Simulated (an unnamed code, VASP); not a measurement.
# Cross-check of InSe between VASP and the unnamed code

Aim: how closely do two programs agree when they are given the same cell, functional and k mesh? The cell is taken from a series of runs on this material, whose earlier steps may have relaxed, scaled, displaced or heated it; both programs get it as it stands.

Method: plane waves, with VASP 6.6.1 beside it; PBEsol, in the unnamed code.

**1. Starting point**

The cell holds 4 atoms: 2 In and 2 Se. Cell: a = 4.076 Å, b = 4.076 Å, c = 34.100 Å, α = 90.0°, β = 90.0°, γ = 120.0°. Vacuum lies along c.

Structure file:

```
In Se
1.0
     4.07601    0.00000    0.00000
    -2.03800    3.52993    0.00000
     0.00000    0.00000   34.09996
In Se
2 2
Cartesian
  0.0000 2.3533 12.3890
  0.0000 2.3533 9.6110
  2.0380 1.1766 13.6274
  2.0380 1.1766 8.3726
```

**2. VASP: zone-centre phonons, PBEsol**

Second derivatives magnify differences that forces hide, and they need a tight electronic threshold.

Lines of VASP's logs that name or quote its potential files are left out.

File INCAR:

```
SYSTEM = InSe
PREC = Accurate
ENCUT = 500
EDIFF = 1E-08
NELM = 120
ISMEAR = 0
SIGMA = 0.01
LREAL = .FALSE.
ALGO = Normal
GGA = PS
NBANDS = 25
LORBIT = 11
LWAVE = .FALSE.
LCHARG = .FALSE.
ISIF = 2
IBRION = 8
LASPH = .TRUE.
GGA_COMPAT = .FALSE.
EFERMI = MIDGAP
NELMDL = -8
KPAR = 2
```

File POSCAR:

```
InSe
1.0
    4.0760077845      0.0000000000      0.0000000000
   -2.0380038923      3.5299262874      0.0000000000
    0.0000000000      0.0000000000     34.0999600000
In Se
2 2
Direct
    0.3333333333      0.6666666667      0.3633155868
    0.3333333333      0.6666666667      0.2818464603
    0.6666666666      0.3333333334      0.3996313773
    0.6666666666      0.3333333334      0.2455306698
```

File KPOINTS:

```
Automatic mesh
0
Gamma
9 9 1
0 0 0
```

Potentials, in the order of the species: In_d and Se (PBE family, release 64).

Launch:

```sh
mpirun -np 2 vasp_std
```

Numbers of over 12 decimals in the logs are rounded to 6 here.

The log of the run:

```text
[banner, memory and clock lines left out]
running    2 mpi-ranks, on    1 nodes
 distrk:  each k-point on    1 cores,    2 groups
 distr:  one band on    1 cores,    1 groups

 POSCAR found type information on POSCAR InSe
 POSCAR found :  2 types and       4 ions
|                                                                             |
|               ----> ADVICE to this user running VASP <----                  |
|                                                                             |
|     You enforced a specific xc type in the INCAR file but a different       |
|     [... a line on the potential file left out ...]
|     I HOPE YOU KNOW WHAT YOU ARE DOING!                                     |
|                                                                             |

 LDA part: xc-table for (Slater+PW92), standard interpolation
 POSCAR, INCAR and KPOINTS ok, starting setup
 FFT: planning ... GRIDC
 FFT: planning ... GRID_SOFT
 FFT: planning ... GRID
 WAVECAR not read
 entering main loop
       N       E                     dE             d eps       ncg     rms          rms(c)
DAV:   1     0.298153151762E+03    0.29815E+03   -0.14497E+04   672   0.112E+03
DAV:   2     0.182034964095E+02   -0.27995E+03   -0.27674E+03   724   0.287E+02
DAV:   3    -0.150094262034E+02   -0.33213E+02   -0.33019E+02   794   0.123E+02
DAV:   4    -0.159911099877E+02   -0.98168E+00   -0.98057E+00   725   0.274E+01
DAV:   5    -0.160275158790E+02   -0.36406E-01   -0.36402E-01   917   0.461E+00
DAV:   6    -0.160284503645E+02   -0.93449E-03   -0.93448E-03   878   0.672E-01
DAV:   7    -0.160284691417E+02   -0.18777E-04   -0.18777E-04   936   0.783E-02
DAV:   8    -0.160284695022E+02   -0.36053E-06   -0.36050E-06   925   0.115E-02    0.621E+00
DAV:   9    -0.155746079399E+02    0.45386E+00   -0.98321E-01   811   0.168E+01    0.377E+00
DAV:  10    -0.155414984686E+02    0.33109E-01   -0.45253E-01   852   0.536E+00    0.813E-01
DAV:  11    -0.155361512647E+02    0.53472E-02   -0.47005E-02   909   0.266E+00    0.533E-01
DAV:  12    -0.155363867122E+02   -0.23545E-03   -0.63964E-03   674   0.410E-01    0.112E-01
DAV:  13    -0.155363200714E+02    0.66641E-04   -0.49693E-04   959   0.248E-01    0.641E-02
DAV:  14    -0.155363153470E+02    0.47244E-05   -0.27761E-04   710   0.878E-02    0.190E-02
[...]
DAV:  24    -0.155365185507E+02   -0.39773E-06   -0.14620E-09   558   0.268E-04    0.219E-04
DAV:  25    -0.155365199282E+02   -0.13775E-05   -0.25527E-08   501   0.366E-04    0.881E-05
DAV:  26    -0.155365202943E+02   -0.36608E-06   -0.21019E-09   540   0.272E-04    0.622E-05
DAV:  27    -0.155365206799E+02   -0.38556E-06   -0.47023E-09   492   0.178E-04    0.622E-05
DAV:  28    -0.155365207577E+02   -0.77819E-07    0.60941E-10   551   0.119E-04    0.374E-05
DAV:  29    -0.155365207974E+02   -0.39719E-07    0.10173E-09   449   0.849E-05    0.142E-05
DAV:  30    -0.155365208108E+02   -0.13388E-07    0.11484E-09   431   0.550E-05    0.112E-05
DAV:  31    -0.155365208146E+02   -0.38017E-08    0.11636E-09   420   0.375E-05
   1 F= -.15536521E+02 E0= -.15536521E+02  d E =0.000000E+00
 Linear response reoptimize wavefunctions to high precision
DAV:   1    -0.155365208189E+02   -0.42801E-08    0.11889E-09   429   0.248E-05
DAV:   2    -0.155365208188E+02    0.65484E-10    0.11954E-09   393   0.136E-05
DAV:   3    -0.155365208188E+02    0.36380E-11    0.12077E-09   372   0.876E-06
 Linear response DOF=           4
 Linear response progress:
  Degree of freedom:   1/  4
       N       E                     dE             d eps       ncg     rms          rms(c)
RMM:   1    -0.231692082795E+00   -0.23169E+00   -0.10503E-01  2904   0.433E+00
RMM:   2    -0.233587950344E+00   -0.18959E-02   -0.17660E-02  3246   0.104E+00    0.961E-02
RMM:   3    -0.233692289912E+00   -0.10434E-03   -0.24080E-03  3704   0.343E-01    0.367E-02
RMM:   4    -0.233590356500E+00    0.10193E-03   -0.22235E-04  3776   0.117E-01    0.284E-02
RMM:   5    -0.233575100392E+00    0.15256E-04   -0.26536E-05  3820   0.433E-02    0.616E-03
RMM:   6    -0.233562642513E+00    0.12458E-04    0.17036E-06  4064   0.183E-02    0.225E-03
RMM:   7    -0.233560632469E+00    0.20100E-05    0.13712E-06  4062   0.631E-03    0.147E-03
RMM:   8    -0.233554834540E+00    0.57979E-05    0.18102E-06  3808   0.297E-03    0.634E-04
RMM:   9    -0.233557380940E+00   -0.25464E-05    0.37542E-07  4078   0.154E-03    0.359E-04
RMM:  10    -0.233557475787E+00   -0.94847E-07    0.11185E-07  4526   0.797E-04    0.398E-04
RMM:  11    -0.233557665548E+00   -0.18976E-06    0.23132E-07  4083   0.451E-04    0.475E-04
RMM:  12    -0.233558160439E+00   -0.49489E-06    0.21088E-07  3879   0.325E-04    0.128E-04
RMM:  13    -0.233557789242E+00    0.37120E-06    0.10670E-07  3993   0.232E-04    0.388E-04
RMM:  14    -0.233557626818E+00    0.16242E-06    0.77798E-08  4289   0.156E-04    0.409E-04
RMM:  15    -0.233557502362E+00    0.12446E-06    0.67001E-08  4085   0.125E-04    0.242E-04
RMM:  16    -0.233557500059E+00    0.23029E-08    0.60954E-08  4091   0.106E-04    0.862E-05
 first order change of Fermi-energy   0.30799E-05
 force on displaced ion       1 direction 1 :  -4.872   0.000   0.000
 Linear response progress:
  Degree of freedom:   2/  4
       N       E                     dE             d eps       ncg     rms          rms(c)
RMM:   1    -0.250736437031E+00   -0.25074E+00   -0.97641E-02   824   0.452E+00
RMM:   2    -0.253029495392E+00   -0.22931E-02   -0.22138E-02   933   0.117E+00    0.132E-01
RMM:   3    -0.252994193050E+00    0.35302E-04   -0.30822E-03  1117   0.422E-01    0.590E-02
RMM:   4    -0.252792177539E+00    0.20202E-03   -0.30300E-04  1129   0.127E-01    0.408E-02
RMM:   5    -0.252660799532E+00    0.13138E-03   -0.49966E-05  1097   0.533E-02    0.167E-02
RMM:   6    -0.252621787362E+00    0.39012E-04   -0.21518E-05  1137   0.260E-02    0.553E-03
RMM:   7    -0.252634565491E+00   -0.12778E-04    0.26933E-06  1106   0.908E-03    0.339E-03
RMM:   8    -0.252643477248E+00   -0.89118E-05    0.49100E-07  1125   0.512E-03    0.189E-03
RMM:   9    -0.252643917062E+00   -0.43981E-06   -0.21404E-07  1201   0.201E-03    0.206E-03
RMM:  10    -0.252642104144E+00    0.18129E-05   -0.12502E-06  1034   0.100E-03    0.435E-03
RMM:  11    -0.252641704155E+00    0.39999E-06    0.66852E-07  1004   0.122E-03    0.100E-03
RMM:  12    -0.252641547534E+00    0.15662E-06    0.17099E-07  1177   0.589E-04    0.776E-04
RMM:  13    -0.252641677468E+00   -0.12993E-06   -0.18380E-07  1062   0.312E-04    0.383E-04
RMM:  14    -0.252641357290E+00    0.32018E-06    0.25129E-07  1099   0.394E-04    0.340E-04
RMM:  15    -0.252641541894E+00   -0.18460E-06    0.67679E-08  1105   0.181E-04    0.403E-04
RMM:  16    -0.252641803877E+00   -0.26198E-06   -0.17393E-07  1153   0.196E-04    0.298E-04
RMM:  17    -0.252641815887E+00   -0.12010E-07    0.21579E-07  1181   0.113E-04    0.198E-04
RMM:  18    -0.252641728480E+00    0.87407E-07   -0.35903E-08  1196   0.815E-05    0.106E-04
RMM:  19    -0.252641664505E+00    0.63975E-07   -0.22224E-08  1203   0.759E-05    0.209E-05
RMM:  20    -0.252641676107E+00   -0.11602E-07   -0.46260E-08  1209   0.604E-05    0.111E-05
RMM:  21    -0.252641675168E+00    0.93861E-09   -0.68591E-08  1199   0.579E-05    0.228E-06
 first order change of Fermi-energy   0.29328E+00
 force on displaced ion       1 direction 3 :  -0.000   0.000 -11.010
 Linear response progress:
  Degree of freedom:   3/  4
       N       E                     dE             d eps       ncg     rms          rms(c)
RMM:   1    -0.824230937227E-01   -0.82423E-01    0.81516E-02  4140   0.148E+00
RMM:   2    -0.800380473827E-01    0.23850E-02   -0.17297E-03  3063   0.504E-01    0.115E-01
RMM:   3    -0.805773563243E-01   -0.53931E-03   -0.10265E-03  3794   0.197E-01    0.471E-02
RMM:   4    -0.807575132197E-01   -0.18016E-03   -0.12817E-04  3765   0.626E-02    0.155E-02
RMM:   5    -0.808213006338E-01   -0.63787E-04   -0.11854E-05  3955   0.213E-02    0.655E-03
RMM:   6    -0.808123123737E-01    0.89883E-05   -0.11462E-06  3927   0.677E-03    0.223E-03
RMM:   7    -0.808136183948E-01   -0.13060E-05   -0.80177E-07  4004   0.223E-03    0.762E-04
RMM:   8    -0.808167346363E-01   -0.31162E-05    0.36293E-08  3907   0.105E-03    0.273E-04
RMM:   9    -0.808170262371E-01   -0.29160E-06    0.63150E-07  4168   0.443E-04    0.109E-04
RMM:  10    -0.808168617276E-01    0.16451E-06   -0.40266E-08  4163   0.224E-04    0.183E-05
RMM:  11    -0.808168966345E-01   -0.34907E-07   -0.39894E-08  4308   0.139E-04    0.169E-05
RMM:  12    -0.808169073830E-01   -0.10748E-07    0.25928E-09  3994   0.104E-04    0.107E-05
RMM:  13    -0.808168947058E-01    0.12677E-07    0.51054E-09  3826   0.947E-05    0.537E-06
RMM:  14    -0.808168955879E-01   -0.88213E-09   -0.65672E-09  3290   0.910E-05    0.339E-06
 first order change of Fermi-energy   0.16696E-04
 force on displaced ion       3 direction 1 :  -4.997  -0.001  -0.000
 Linear response progress:
  Degree of freedom:   4/  4
       N       E                     dE             d eps       ncg     rms          rms(c)
RMM:   1    -0.110990873076E+00   -0.11099E+00    0.92935E-02  1173   0.148E+00
RMM:   2    -0.109702781587E+00    0.12881E-02   -0.17123E-03   917   0.454E-01    0.117E-01
RMM:   3    -0.109746877741E+00   -0.44096E-04   -0.73318E-04  1092   0.192E-01    0.471E-02
RMM:   4    -0.109735078393E+00    0.11799E-04   -0.14709E-04  1148   0.582E-02    0.225E-02
RMM:   5    -0.109715769412E+00    0.19309E-04   -0.42598E-05  1145   0.313E-02    0.876E-03
RMM:   6    -0.109700325797E+00    0.15444E-04   -0.20115E-05  1074   0.112E-02    0.597E-03
RMM:   7    -0.109696470812E+00    0.38550E-05   -0.14989E-06  1175   0.369E-03    0.483E-03
RMM:   8    -0.109698505659E+00   -0.20348E-05   -0.22892E-06  1073   0.216E-03    0.168E-03
RMM:   9    -0.109697315797E+00    0.11899E-05   -0.36913E-06  1164   0.153E-03    0.350E-04
RMM:  10    -0.109697247451E+00    0.68346E-07   -0.12017E-06  1154   0.532E-04    0.418E-04
RMM:  11    -0.109698103802E+00   -0.85635E-06   -0.10906E-06  1001   0.480E-04    0.136E-04
RMM:  12    -0.109698296923E+00   -0.19312E-06   -0.77533E-07  1147   0.224E-04    0.244E-04
RMM:  13    -0.109699675493E+00   -0.13786E-05   -0.58529E-07  1157   0.392E-04    0.965E-05
RMM:  14    -0.109699890067E+00   -0.21457E-06   -0.51040E-07  1142   0.186E-04    0.653E-05
[...]
RMM:  19    -0.109699778053E+00    0.17716E-07   -0.36876E-07  1176   0.747E-05    0.152E-06
RMM:  20    -0.109699772348E+00    0.57055E-08   -0.34749E-07  1196   0.660E-05    0.191E-06
RMM:  21    -0.109699771013E+00    0.13347E-08   -0.34484E-07  1071   0.630E-05    0.675E-07
RMM:  22    -0.109699771548E+00   -0.53474E-09   -0.34559E-07  1053   0.616E-05    0.362E-07
RMM:  23    -0.109699770402E+00    0.11452E-08   -0.32558E-07   965   0.607E-05    0.250E-07
RMM:  24    -0.109699770799E+00   -0.39648E-09   -0.33299E-07   776   0.602E-05    0.152E-07
RMM:  25    -0.109699770494E+00    0.30456E-09   -0.33031E-07   808   0.602E-05    0.189E-07
RMM:  26    -0.109699770493E+00    0.12422E-11   -0.33191E-07   682   0.600E-05    0.380E-08
 first order change of Fermi-energy  -0.38109E+00
 force on displaced ion       3 direction 3 :   0.000  -0.000  -6.193
 Linear response finished
```

[end of part 1 of 2]

[Lines on the potential files, build, host, timing and source positions are cut from VASP's logs without a mark.]

[Logs are printed without paths, hosts, clocks, repeated set-up lines and the standing remarks that a program may print on its own settings, such as how far it seeks lower states.]

[Hosts, paths, dates, database ids (printed as entryN), source tags and the programs' standing remarks are cut or masked in the printed files.]

[VASP runs that did not converge can be left out without a line of their own.]
